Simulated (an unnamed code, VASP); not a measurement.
# C (amorphous carbon at 2.60 g/cm^3) in two plane-wave programs, part 2 of 2

Aim: how closely do two programs agree when they are given the same cell, functional and k mesh? Of the first pair: The cell is taken from a series of runs on this material, whose earlier steps may have relaxed, scaled, displaced or heated it; both programs get it as it stands.

VASP 6.6.1 and the unnamed code.

So far. Step 2 (VASP: single point, PBE, pair 1): The run ends at a pressure of 8.17 GPa, with forces up to 0.063 eV/Å.

### 6. VASP: single point, PBE, start cell, pair 2

Level of this step: PBE; plane waves and PAW (C) (VASP).

The same cell, functional, mesh and smearing now go to VASP, with its own data sets.

File INCAR:

```
SYSTEM = C
PREC = Accurate
ENCUT = 520
EDIFF = 1E-06
NELM = 120
ISMEAR = -1
SIGMA = 0.025
LREAL = Auto
ALGO = Normal
GGA = PE
NBANDS = 264
LORBIT = 11
LWAVE = .FALSE.
LCHARG = .FALSE.
ISIF = 2
LASPH = .TRUE.
GGA_COMPAT = .FALSE.
EFERMI = MIDGAP
NCORE = 2
```

File POSCAR:

```
C
1.0
    9.0304000000      0.0000000000      0.0000000000
    0.0000000000      9.0304000000      0.0000000000
    0.0000000000      0.0000000000      9.0304000000
C
96
Direct
    0.9547860560      0.2137889794      0.9126948972
    0.3660745925      0.3339276223      0.8845566088
    0.5626550319      0.3423547130      0.6554526931
    0.9819277108      0.5037982814      0.8811791283
    0.2745614812      0.2406205705      0.5043408930
    0.9612752481      0.4916061304      0.4539555280
    0.0109186747      0.7509855599      0.0337969525
    0.2717044649      0.7185174522      0.0293231751
    0.2811614103      0.5995747697      0.6820628101
    0.2474751949      0.9725482814      0.7970411056
    0.1266721297      0.1298613572      0.1107149185
    0.1537251949      0.5808712792      0.2905408398
    0.7506644224      0.8362752481      0.9501683203
    0.2161144578      0.1254318746      0.7979270021
    0.2832211198      0.9570229447      0.4886937456
    0.1705572289      0.4451740787      0.2135896527
    0.7918032424      0.4540219702      0.6633814670
    0.7240543055      0.3147258150      0.6552755138
    0.3275380936      0.4587172218      0.9741318214
    0.1942549610      0.3162650602      0.6214342665
    0.5776820517      0.4714852055      0.1426293409
    0.1456635365      0.7899650071      0.9718506378
    0.8224552622      0.1861268604      0.6750753012
    0.0338301736      0.6159749291      0.3881555634
    0.9185196669      0.3674255847      0.9375221474
    0.0902839298      0.1008925408      0.3762956237
    0.9993577250      0.8741362509      0.7573529412
    0.6147457477      0.8055014174      0.6929482636
    0.6567040220      0.6714984940      0.6262956237
    0.1152772856      0.2060595322      0.7089940645
[... 60 atom lines left out ...]
    0.3544582743      0.6409904323      0.4371345677
    0.3767717931      0.0018493090      0.0842044649
    0.5243953756      0.0334868887      0.5489347094
    0.6304925585      0.8818324770      0.0579930014
    0.9333805811      0.8474818391      0.1316885188
    0.2050961198      0.8375044295      0.5602631113
```

File KPOINTS:

```
Automatic mesh
0
Gamma
1 1 1
0 0 0
```

The projector-augmented-wave data sets are C (PBE family, release 64).

Launch:

```
> mpirun -np 8 vasp_gam
```

Numbers of over 12 decimals in the logs are rounded to 6 here.

The program printed:

```text
[... set-up lines as in an earlier step ...]
 entering main loop
       N       E                     dE             d eps       ncg     rms          rms(c)
DAV:   1     0.264536813079E+04    0.26454E+04   -0.22882E+05   528   0.147E+03
DAV:   2    -0.594029718085E+03   -0.32394E+04   -0.30250E+04   680   0.339E+02
DAV:   3    -0.834867942055E+03   -0.24084E+03   -0.23304E+03   624   0.910E+01
DAV:   4    -0.840724645046E+03   -0.58567E+01   -0.58253E+01   608   0.153E+01
[...]
DAV:  18    -0.790206317677E+03   -0.69488E-05   -0.11115E-05   592   0.769E-03    0.774E-03
DAV:  19    -0.790206320435E+03   -0.27583E-05   -0.46530E-06   512   0.472E-03    0.306E-03
DAV:  20    -0.790206320633E+03   -0.19722E-06   -0.69868E-07   336   0.198E-03
   1 F= -.79020632E+03 E0= -.79016744E+03  d E =-.777606E-01
```

Hardware: 8 MPI ranks of Intel Xeon Platinum 8559C (Emerald Rapids), shared host.

OUTCAR, selected parts (step 6):

```text
  FREE ENERGIE OF THE ION-ELECTRON SYSTEM (eV)
  ---------------------------------------------------
  free  energy   TOTEN  =      -790.2063206326 eV

  energy  without entropy=     -790.1285600667  energy(sigma->0) =     -790.16744035
```

The gap is under twice the smearing width, so the edge states are partly filled and the run can't tell a small gap from a semimetal.

### 7. Side by side

What differs besides the data sets and the points named for the pairs above, as far as they apply: the cutoff is 420 eV in the unnamed code and 520 eV in VASP (PREC = Accurate, projectors in real space). Total energies have different zeros and are not compared.

Forces on 10 of the 96 atoms, those with the largest forces and the largest differences (eV/Å; atoms numbered as in POSCAR):

```csv
atom,"unnamed code x, y, z","VASP x, y, z"
C17,"-2.611, -3.288, 0.172","-2.604, -3.294, 0.173"
C22,"2.616, 1.590, -2.401","2.622, 1.589, -2.403"
C26,"-3.585, -2.155, 1.960","-3.587, -2.154, 1.963"
C32,"-1.319, -0.472, 3.709","-1.320, -0.476, 3.717"
C42,"-0.233, 3.720, -1.078","-0.223, 3.732, -1.068"
C59,"-0.031, 0.649, -1.729","-0.007, 0.683, -1.743"
C73,"0.865, 2.268, 3.041","0.880, 2.243, 3.053"
C85,"-0.776, 0.484, 4.436","-0.781, 0.481, 4.461"
C87,"-1.511, -2.426, -0.075","-1.490, -2.452, -0.060"
C90,"-0.974, 0.094, -1.474","-0.943, 0.090, -1.454"
```

The forces differ by 13 meV/Å r.m.s., which is 1.0 % of the r.m.s. force of 1.322 eV/Å (both taken over all components).

### 8. The unnamed code: relaxation, PBE

This run makes the geometry at which the two programs are then compared.

The structure compared here is the end of the unnamed-code relaxation.

This is the run of step 5 again, met here at its other cell.

### 9. VASP: single point, PBE, relaxed atoms in a fixed cell, pair 3

The same cell, functional, mesh and smearing now go to VASP, with its own data sets.

INCAR is that of step 6.

File POSCAR:

```
C
1.0
    9.0304000000      0.0000000000      0.0000000000
    0.0000000000      9.0304000000      0.0000000000
    0.0000000000      0.0000000000      9.0304000000
C
96
Direct
    0.9577700000      0.2308700000      0.9117600000
    0.3626000000      0.3480000000      0.8983900000
    0.5624600000      0.3462800000      0.6548400000
    0.0023500000      0.5222000000      0.8685700000
    0.2788200000      0.2261900000      0.5096700000
    0.9684500000      0.4968800000      0.4570300000
    0.0119700000      0.7589000000      0.0281200000
    0.2838700000      0.7337000000      0.0094000000
    0.2957800000      0.5922900000      0.6595300000
    0.2455500000      0.9807000000      0.7994900000
    0.0853200000      0.1082600000      0.1422700000
    0.1384400000      0.5769700000      0.2549900000
    0.7675700000      0.8555000000      0.9994700000
    0.2153100000      0.1380300000      0.8077700000
    0.2714600000      0.9470000000      0.4901200000
    0.1696000000      0.4343200000      0.2132900000
    0.7863100000      0.4517300000      0.6654000000
    0.7315100000      0.3103600000      0.6551400000
    0.3478200000      0.4787700000      0.9857900000
    0.1960700000      0.3151100000      0.6138300000
    0.6012100000      0.4027400000      0.1257100000
    0.1526200000      0.8013100000      0.9629400000
    0.8230200000      0.1812200000      0.6713400000
    0.0387600000      0.6109600000      0.3714500000
    0.9518200000      0.3936500000      0.9313100000
    0.0589400000      0.0946900000      0.4196900000
    0.9962400000      0.8700700000      0.7514100000
    0.5943800000      0.8083600000      0.6876600000
    0.6468800000      0.6736800000      0.6234200000
    0.1082600000      0.2126900000      0.7062700000
[... 60 atom lines left out ...]
    0.3591600000      0.6205100000      0.4044300000
    0.3630500000      0.0145700000      0.1039700000
    0.5176700000      0.0412100000      0.5579800000
    0.6195000000      0.8972500000      0.0856200000
    0.9020100000      0.8653800000      0.0979900000
    0.1995300000      0.8192000000      0.5402700000
```

KPOINTS is that of step 6.

Launch:

```
> mpirun -np 8 vasp_gam
```

The program printed:

```text
[... set-up lines as in an earlier step ...]
 entering main loop
       N       E                     dE             d eps       ncg     rms          rms(c)
DAV:   1     0.259815142776E+04    0.25982E+04   -0.22916E+05   536   0.147E+03
DAV:   2    -0.601575979499E+03   -0.31997E+04   -0.29878E+04   680   0.336E+02
DAV:   3    -0.843071911653E+03   -0.24150E+03   -0.23435E+03   624   0.898E+01
DAV:   4    -0.849442654601E+03   -0.63707E+01   -0.63167E+01   616   0.155E+01
[...]
DAV:  17    -0.801005983530E+03   -0.73203E-05   -0.10094E-05   608   0.715E-03    0.689E-03
DAV:  18    -0.801005985754E+03   -0.22247E-05   -0.40941E-06   544   0.417E-03    0.227E-03
DAV:  19    -0.801005985779E+03   -0.24378E-07   -0.42970E-07   344   0.153E-03
   1 F= -.80100599E+03 E0= -.80100222E+03  d E =-.752644E-02
```

Parts of OUTCAR (step 9):

```text
  FREE ENERGIE OF THE ION-ELECTRON SYSTEM (eV)
  ---------------------------------------------------
  free  energy   TOTEN  =      -801.0059857786 eV

  energy  without entropy=     -800.9984593343  energy(sigma->0) =     -801.00222256
```

The run ends at a pressure of 8.60 GPa, with forces up to 0.066 eV/Å.

### 10. Side by side

The two programs side by side:

```
              quantity  unnamed  VASP  difference
gap on the k mesh (eV)   0.212  0.212       0.000
```

The largest component of a force difference here is 50 meV/Å. A gap on the mesh is an upper bound, since the band edges may lie between its points.

### 11. What came out

| Property | Result |
| --- | --- |
| r.m.s. force difference (single point, PBE, pair 1) | 15 meV/Å |
| r.m.s. force difference (single point, PBE, start cell, pair 2) | 0.96 % of the r.m.s. force |
| r.m.s. force difference (single point, PBE, relaxed atoms in a fixed cell, pair 3) | 15 meV/Å |

What this shows: The r.m.s. force difference is 15 meV/Å (single point, PBE, pair 1), beyond the 12 meV/Å picked in this series as the mark of a large difference. What causes the difference of the single point, PBE, pair 1 pair stays open here. What causes the difference of the single point, PBE, relaxed atoms in a fixed cell, pair 3 pair stays open here. Pairs 1 and 3 hold one cell, so they aren't independent. Such differences can come from data sets, numerical settings and the points named under the comparisons, not from the functional's error against experiment.

[Lines on the potential files, build, host, timing and source positions are cut from VASP's logs without a mark.]

[Logs are printed without paths, hosts, clocks, repeated set-up lines and the standing remarks that a program may print on its own settings, such as how far it seeks lower states.]

[Hosts, paths, dates, database ids (printed as entryN), source tags and the programs' standing remarks are cut or masked in the printed files.]

[VASP runs that did not converge can be left out without a line of their own.]
